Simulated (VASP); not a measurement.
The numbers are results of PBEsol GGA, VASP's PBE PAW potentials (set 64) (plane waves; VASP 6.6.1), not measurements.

The input files of a VASP run:

INCAR:
```
PREC = Accurate
ENCUT = 400   # plane-wave cut-off (eV)
SYSTEM = Sb
LREAL = .FALSE.   # projection in real space or not
LCHARG = .FALSE.
ISMEAR = 1   # Methfessel-Paxton
ISIF = 2   # forces and stress, cell fixed
SIGMA = 0.1
LASPH = .TRUE.   # aspherical one-centre terms
GGA = PS   # PBEsol
NELM = 100   # most electronic steps
LWAVE = .FALSE.
EDIFF = 1E-6   # SCF stop (eV)
LMAXMIX = 4   # l cut-off of mixed one-centre charges
ALGO = Normal   # blocked Davidson
```

**POSCAR**
```
Sb
1
    3.8983660000    -2.1337270000     0.0000000000
    3.8983660000     2.1337270000     0.0000000000
    2.7423330000     0.0000000000     3.5854510000
Sb
2
Direct
  0.2335000000   0.2335000000   0.2335000000
  0.7760240000   0.7760240000   0.7665000000
```

### KPOINTS
```
Automatic
0
Gamma
9 9 9
```

POTCAR, in this order: Sb (PBE.64 set). Program: vasp_std.

What VASP printed:

File OUTCAR:
```
 ion  position               nearest neighbor table
   1  0.233  0.233  0.233-   2 2.84   2 2.87   2 2.87   2 3.38   2 3.38   2 3.39
   2  0.776  0.776  0.767-   1 2.84   1 2.87   1 2.87   1 3.38   1 3.38   1 3.39
  LATTYP: Found a base centered monoclinic cell.
 ALAT       =     7.5344199964
 B/A-ratio  =     0.5663944938
 C/A-ratio  =     0.5991120197
 COS(beta)  =    -0.5695506006
 Subroutine PRICEL returns:
 Original cell was already a primitive cell.
 Subroutine GETGRP returns: Found  4 space group operations
The static configuration has the point symmetry C_1h.
 The point group associated with its full space group is C_2h.
The dynamic configuration has the point symmetry C_1h.
 Subroutine INISYM returns: Found  4 space group operations
 Subroutine IBZKPT returns following result:
 Found    205 irreducible k-points:

 Following reciprocal coordinates:
            Coordinates               Weight
  0.000000  0.000000  0.000000      1.000000
  0.111111  0.000000 -0.000000      4.000000
  0.222222  0.000000  0.000000      4.000000
  0.333333  0.000000  0.000000      4.000000
  0.444444  0.000000  0.000000      4.000000
  0.111111  0.111111 -0.000000      2.000000
  0.222222  0.111111 -0.000000      4.000000
  0.333333  0.111111  0.000000      4.000000
  0.444444  0.111111  0.000000      4.000000
 -0.444444  0.111111  0.000000      4.000000
 -0.333333  0.111111  0.000000      4.000000
 -0.222222  0.111111  0.000000      4.000000
 -0.111111  0.111111  0.000000      2.000000
  0.222222  0.222222  0.000000      2.000000
  0.333333  0.222222 -0.000000      4.000000
  0.444444  0.222222 -0.000000      4.000000
 -0.444444  0.222222  0.000000      4.000000
 -0.333333  0.222222  0.000000      4.000000
 -0.222222  0.222222  0.000000      2.000000
  0.333333  0.333333 -0.000000      2.000000
...
```

File OSZICAR:
```
       N       E                     dE             d eps       ncg     rms          rms(c)
DAV:   1     0.314836874527E+02    0.31484E+02   -0.32330E+03  3690   0.709E+02
DAV:   2    -0.771161441577E+01   -0.39195E+02   -0.38248E+02  5154   0.115E+02
DAV:   3    -0.908857428251E+01   -0.13770E+01   -0.13605E+01  4481   0.263E+01
DAV:   4    -0.910133541081E+01   -0.12761E-01   -0.12731E-01  4636   0.276E+00
DAV:   5    -0.910142917605E+01   -0.93765E-04   -0.93763E-04  4307   0.235E-01    0.307E+00
DAV:   6    -0.908690681286E+01    0.14522E-01   -0.49048E-03  4201   0.447E-01    0.187E+00
DAV:   7    -0.907881594502E+01    0.80909E-02   -0.10925E-02  4070   0.678E-01    0.539E-02
DAV:   8    -0.907881645041E+01   -0.50538E-06   -0.42431E-04  3840   0.157E-01    0.218E-02
DAV:   9    -0.907882616181E+01   -0.97114E-05   -0.31281E-05  4481   0.411E-02    0.111E-02
DAV:  10    -0.907882611647E+01    0.45347E-07   -0.32733E-06  3844   0.118E-02
   1 F= -.90788261E+01 E0= -.90788088E+01  d E =-.519938E-04
```

### OUTCAR
```
------------------------ aborting loop because EDIFF is reached ----------------------------------------
  FORCE on cell =-STRESS in cart. coord.  units (eV):
  Direction    XX          YY          ZZ          XY          YZ          ZX
  --------------------------------------------------------------------------------------
  Total        0.8695240      0.7489146      0.5785122      0.0000000      0.0000000     -0.2259670
  in kB       23.3559173     20.1162791     15.5391710      0.0000000      0.0000000     -6.0696050
  external PRESSURE =      19.6704558 kB  Pullay stress =       0.0000000 kB
  volume of cell :       59.65
      direct lattice vectors                 reciprocal lattice vectors
     3.898366000 -2.133727000  0.000000000     0.128258865 -0.234331758 -0.098098822
     3.898366000  2.133727000  0.000000000     0.128258865  0.234331758 -0.098098822
     2.742333000  0.000000000  3.585451000     0.000000000  0.000000000  0.278904941
 POSITION                                       TOTAL-FORCE (eV/Angst)
 -----------------------------------------------------------------------------------
      2.46087      0.00000      0.83720         0.673343      0.000000      0.082686
      8.15245      0.00000      2.74825        -0.673343      0.000000     -0.082686
 -----------------------------------------------------------------------------------
    total drift:                                0.000000      0.000000     -0.000000
  FREE ENERGIE OF THE ION-ELECTRON SYSTEM (eV)
  ---------------------------------------------------
  free  energy   TOTEN  =        -9.0788261165 eV

  energy  without entropy=       -9.0787741227  energy(sigma->0) =       -9.07880879
```
(Selected blocks of OUTCAR.)

The crystal is Sb in a distorted a7 structure: the cell is strained and one atom is moved off its ideal site, which lowers the symmetry from R-3m to C2/m. The forces and the uneven stress belong to this distorted cell, not to equilibrium Sb. The cell was not relaxed at this level. The run is one of a series of settings (GGA = PS against the base run), some of them coarse on purpose.
